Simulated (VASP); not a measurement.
# Ta3Au (Fm-3m) in VASP: further runs

The runs below take Ta3Au through single point, with PBEsol.

Everything below comes from runs of VASP 6.6.1. Logs are shortened: lines on timing, memory, paths and dates and some standing lists are left out, and cuts for length are marked.

## (1) The cell of the first run

It takes space group Fm-3m (No. 225, cubic). The conventional cell has a = 6.489 Å, b = 6.489 Å, c = 6.489 Å, α = 90.00°, β = 90.00°, γ = 90.00°. Within 3.7 Å of Au (site symmetry m-3m) lie 14 Ta at 2.81 to 3.24 Å. Within 3.7 Å of Ta (site symmetry m-3m) lie 8 Ta at 2.81 Å and 6 Au at 3.24 Å. Within 3.7 Å of Ta (site symmetry -43m) lie 4 Au at 2.81 Å and 10 Ta at 2.81 to 3.24 Å.

## (2) Single point, PBEsol

Contents of INCAR:

```
  ALGO = Normal
  EDIFF = 1E-6
  ENCUT = 500
  GGA = PS
  GGA_COMPAT = False
  ISIF = 2
  ISMEAR = -1
  LASPH = True
  LCHARG = False
  LREAL = False
  LWAVE = False
  NBANDS = 30
  NELM = 120
  PREC = Accurate
  SIGMA = 0.05
```

Contents of KPOINTS:

```
k-points
0
Gamma
  6 6 6
```

Contents of POSCAR:

```
Ta3Au
1.0
    0.0000000000      3.2442529383      3.2442529383
    3.2442529383      0.0000000000      3.2442529383
    3.2442529383      3.2442529383      0.0000000000
Au Ta
1 3
Direct
    0.0000000000      0.0000000000      0.0000000000
    0.5000000000      0.5000000000      0.5000000000
    0.2500000000      0.2500000000      0.2500000000
    0.7500000000      0.7500000000      0.7500000000
```

Potentials or basis: VASP PAW PBE potentials, release 64 (Au, Ta_pv).

Run with:

```sh
cat potpaw_PBE.64/Au/POTCAR potpaw_PBE.64/Ta_pv/POTCAR > POTCAR
mpirun -np 1 vasp_std > vasp.out
```

OUTCAR:

```text
EDIFF = 1E-6
   ENCUT = 500
   GGA = PS
   ISIF = 2
   ISMEAR = -1
   LASPH = True
   LREAL = False
   NELM = 120
   PREC = Accurate

 ion  position               nearest neighbor table
   1  0.000  0.000  0.000-   4 2.81   4 2.81   4 2.81   3 2.81   3 2.81   3 2.81   4 2.81   3 2.81
                             2 3.24   2 3.24   2 3.24   2 3.24   2 3.24   2 3.24
   2  0.500  0.500  0.500-   3 2.81   3 2.81   3 2.81   4 2.81   4 2.81   4 2.81   4 2.81   3 2.81
                             1 3.24   1 3.24   1 3.24   1 3.24   1 3.24   1 3.24
   3  0.250  0.250  0.250-   1 2.81   1 2.81   1 2.81   2 2.81   2 2.81   2 2.81   2 2.81   1 2.81
                             4 3.24   4 3.24   4 3.24   4 3.24   4 3.24   4 3.24
   4  0.750  0.750  0.750-   2 2.81   2 2.81   2 2.81   1 2.81   1 2.81   1 2.81   2 2.81   1 2.81
                             3 3.24   3 3.24   3 3.24   3 3.24   3 3.24   3 3.24

  LATTYP: Found a face centered cubic cell.
 ALAT       =     6.4885058766

  Lattice vectors:

 A1 = (   0.0000000000,   3.2442529383,   3.2442529383)
 A2 = (   3.2442529383,   0.0000000000,   3.2442529383)
 A3 = (   3.2442529383,   3.2442529383,   0.0000000000)

Analysis of symmetry for initial positions (statically):
=====================================================================
 Subroutine PRICEL returns:
 Original cell was already a primitive cell.

 Routine SETGRP: Setting up the symmetry group for a
 face centered cubic supercell.

 Subroutine GETGRP returns: Found 48 space group operations
 (whereof 48 operations were pure point group operations)
 out of a pool of 48 trial point group operations.

The static configuration has the point symmetry O_h .

Analysis of symmetry for dynamics (positions and initial velocities):
=====================================================================
 Subroutine PRICEL returns:
 Original cell was already a primitive cell.

 Routine SETGRP: Setting up the symmetry group for a
 face centered cubic supercell.

 Subroutine GETGRP returns: Found 48 space group operations
 (whereof 48 operations were pure point group operations)
 out of a pool of 48 trial point group operations.

The dynamic configuration has the point symmetry O_h .

 Subroutine INISYM returns: Found 48 space group operations
 (whereof 48 operations are pure point group operations),
 and found     1 'primitive' translations

----------------------------------------------------------------------------------------

[... 87 lines left out ...]
   EDIFF  = 0.1E-05   stopping-criterion for ELM
   LREAL  =      F    real-space projection
   EDIFFG = 0.1E-04   stopping-criterion for IOM
   NSW    =      0    number of steps for IOM
   IBRION =     -1    ionic relax: 0-MD 1-quasi-New 2-CG
   NFREE  =      0    steps in history (QN), initial steepest desc. (CG)
   ISIF   =      2    stress and relaxation
   ISYM   =      2    0-nonsym 1-usesym 2-fastsym
   POTIM  = 0.5000    time-step for ionic-motion
   TEBEG  =    0.0;   TEEND  =   0.0 temperature during run
   PSTRESS=    0.0 pullay stress
   NELECT =      44.0000    total number of electrons
   NUPDOWN=      -1.0000    fix difference up-down
   EMIN   =  10.00;   EMAX   =-10.00  energy-range for DOS
   EFERMI =   0.00;   METHOD = LEGACY
   ISMEAR =    -1;   SIGMA  =   0.05  broadening in eV -4-tet -1-fermi 0-gaus
   EFERMI_NEDOS =   21; number of points for ismear=-14 and -15
   IALGO  =     38    algorithm
   IMIX   =      4    mixing-type and parameters
     AMIX     =   0.40;   BMIX     =  1.00
     AMIX_MAG =   1.60;   BMIX_MAG =  1.00
  volume/ion in A,a.u.               =      17.07       115.22
  Fermi-wavevector in a.u.,A,eV,Ry     =   1.413951  2.671980 27.201548  1.999257
  Thomas-Fermi vector in A             =   2.535544
   LORBIT       =      0    0 simple, 1 ext, 2 COOP (PROOUT), +10 PAW based schemes
   GGA     = PS    functional components
   LHFCALC =     F    Hartree Fock is set to
   AEXX    =    0.0000 exact exchange contribution
   IVDW    =     0    specifies the selected vdW correction
   LEPSILON=     F    determine dielectric tensor
   LRPA    =     F    only Hartree local field effects (RPA)
 non-spin polarized calculation
  energy-cutoff  :      500.00
  volume of cell :       68.29
 maximum number of plane-waves:      1759
 NGX is ok and might be reduce to    36
   NGX = 17   NGY = 17   NGZ = 17

 number of electron      44.0000000 magnetization

 Free energy of the ion-electron system (eV)
  ---------------------------------------------------
  ext. energy  EPLUGINS =         0.00000000
  ---------------------------------------------------
  free energy    TOTEN  =       -41.30388422 eV

  energy without entropy =      -41.27259590  energy(sigma->0) =      -41.28824006

 E-fermi :   7.2658     XC(G=0): -12.9965

 val. band max:        7.1939491372   @ k =   0.5000   0.5000   0.0000
 cond. band min:       7.2664713837   @ k =   0.3333   0.1667   0.0000
 fundamental gap:      0.0725222464
 Fermi energy:         7.2657508694

 k-point     1 :       0.0000    0.0000    0.0000
  band No.  band energies     occupation
      1     -27.1918      2.00000
      2     -27.1918      2.00000
      3     -27.1918      2.00000
      4     -27.1201      2.00000
      5     -27.1201      2.00000
      6     -27.1201      2.00000
[... 517 lines left out ...]
     29      10.8238      0.00000
     30      11.8613      0.00000

------------------------ aborting loop because EDIFF is reached ----------------------------------------

  FORCE on cell =-STRESS in cart. coord.  units (eV):
  Direction    XX          YY          ZZ          XY          YZ          ZX
  --------------------------------------------------------------------------------------
  -------------------------------------------------------------------------------------
  Total        1.4060393      1.4060393      1.4060393     -0.0000000     -0.0000000      0.0000000
  in kB       32.9863239     32.9863239     32.9863239     -0.0000000     -0.0000000      0.0000000
  external PRESSURE =      32.9863239 kB  Pullay stress =       0.0000000 kB

 VOLUME and BASIS-vectors are now :
 -----------------------------------------------------------------------------
  energy-cutoff  :      500.00
  volume of cell :       68.29
      direct lattice vectors                 reciprocal lattice vectors
     0.000000000  3.244252938  3.244252938    -0.154118686  0.154118686  0.154118686
     3.244252938  0.000000000  3.244252938     0.154118686 -0.154118686  0.154118686
     3.244252938  3.244252938  0.000000000     0.154118686  0.154118686 -0.154118686

 POSITION                                       TOTAL-FORCE (eV/Angst)
 -----------------------------------------------------------------------------------
      0.00000      0.00000      0.00000        -0.000000     -0.000000     -0.000000
      3.24425      3.24425      3.24425        -0.000000     -0.000000     -0.000000
      1.62213      1.62213      1.62213         0.000000      0.000000     -0.000000
      4.86638      4.86638      4.86638        -0.000000     -0.000000      0.000000
 -----------------------------------------------------------------------------------
    total drift:                                0.000000      0.000000      0.000000

  FREE ENERGIE OF THE ION-ELECTRON SYSTEM (eV)
  ---------------------------------------------------
  free  energy   TOTEN  =       -41.3038842190 eV

  energy  without entropy=      -41.2725958995  energy(sigma->0) =      -41.28824006
```

OSZICAR:

```text
N       E                     dE             d eps       ncg     rms          rms(c)
DAV:   1     0.397267571444E+03    0.39727E+03   -0.23807E+04   992   0.148E+03
DAV:   2    -0.283065091990E+02   -0.42557E+03   -0.41334E+03  1052   0.428E+02
DAV:   3    -0.443080826669E+02   -0.16002E+02   -0.15497E+02  1182   0.758E+01
DAV:   4    -0.446220652034E+02   -0.31398E+00   -0.31238E+00  1104   0.986E+00
DAV:   5    -0.446266852208E+02   -0.46200E-02   -0.46166E-02  1210   0.111E+00    0.272E+01
DAV:   6    -0.422053862451E+02    0.24213E+01   -0.19203E+01  1084   0.320E+01    0.158E+01
DAV:   7    -0.414452547815E+02    0.76013E+00   -0.29547E+00  1090   0.125E+01    0.763E+00
DAV:   8    -0.413283241313E+02    0.11693E+00   -0.65644E-01  1152   0.495E+00    0.932E-01
DAV:   9    -0.413073519890E+02    0.20972E-01   -0.48960E-02  1094   0.174E+00    0.514E-01
DAV:  10    -0.413045058036E+02    0.28462E-02   -0.88871E-03  1148   0.586E-01    0.312E-01
DAV:  11    -0.413038770115E+02    0.62879E-03   -0.14090E-03  1152   0.297E-01    0.615E-02
DAV:  12    -0.413038885007E+02   -0.11489E-04   -0.90769E-05  1174   0.737E-02    0.280E-02
DAV:  13    -0.413038845096E+02    0.39911E-05   -0.19173E-05  1134   0.321E-02    0.399E-03
DAV:  14    -0.413038842190E+02    0.29059E-06   -0.14855E-06   774   0.839E-03
   1 F= -.41303884E+02 E0= -.41288240E+02  d E =-.312883E-01
```

Run time: 65 s. Hardware: 1 thread of Intel Xeon 8481C, shared host; peak memory 0.21 GiB.

What came out:

| Quantity | Value |
| --- | --- |
| Free energy | -41.3039 eV |
| Pressure | 3.3 GPa |
| Band gap on the k mesh | zero (bands 22 and 23 overlap by 0.96 eV) |

Caveat: the cell stands under pressure; the PAW data sets were made with another functional, which shifts forces and pressure a little; spin-orbit coupling is left out, which moves the levels of the heavy elements.

## (3) Single point, PBEsol

This run uses another cell than the first one, of 17.33 Å³/atom.

Contents of INCAR:

```
  PREC = Accurate
  ENCUT = 500
  EDIFF = 1E-6
  ISMEAR = -1
  SIGMA = 0.05
  LREAL = F
  LASPH = T
  NELM = 120
  ALGO = Normal
  ISIF = 2
  LWAVE = F
  LCHARG = T
  GGA = PS
  LELF = T
  LVHAR = T
  NBANDS = 30
  GGA_COMPAT = F
```

Contents of KPOINTS:

```
regular mesh
0
Gamma
  6 6 6
```

Contents of POSCAR:

```
Ta3Au
1.0
    0.0000000000      3.2606383321      3.2606383321
    3.2606383321      0.0000000000      3.2606383321
    3.2606383321      3.2606383321      0.0000000000
Au Ta
1 3
Direct
    0.0000000000      0.0000000000      0.0000000000
    0.5000000000      0.5000000000      0.5000000000
    0.2500000000      0.2500000000      0.2500000000
    0.7500000000      0.7500000000      0.7500000000
```

Potentials or basis: VASP PAW PBE potentials, release 64 (Au, Ta_pv).

Run with:

```sh
cat potpaw_PBE.64/Au/POTCAR potpaw_PBE.64/Ta_pv/POTCAR > POTCAR
mpirun -np 1 vasp_std > vasp.out
```

It took 34 s on 1 thread of Intel Xeon 8481C, shared host; peak memory 0.21 GiB.

Results (log left out):

| Quantity | Value |
| --- | --- |
| Free energy | -41.3149 eV |
| Pressure | 0.0 GPa |
| Band gap on the k mesh | zero (bands 22 and 23 overlap by 0.94 eV) |

Levels at points of the mesh, in eV from the Fermi level:
| k point | band 20 | band 21 | band 22 | band 23 | band 24 | band 25 |
| --- | --- | --- | --- | --- | --- | --- |
| (0.00, 0.00, 0.00) | -1.22 | -0.52 | -0.52 | -0.52 | 3.87 | 4.18 |
| (0.50, 0.00, 0.00) | -1.62 | -1.62 | 0.41 | 0.41 | 1.63 | 1.63 |
| (0.50, 0.50, 0.00) | -0.89 | -0.89 | -0.06 | -0.06 | 0.95 | 0.95 |

Caveat: the PAW data sets were made with another functional, which shifts forces and pressure a little; spin-orbit coupling is left out, which moves the levels of the heavy elements.

The gap in the log of VASP goes by the Fermi energy; the results here count the filled bands.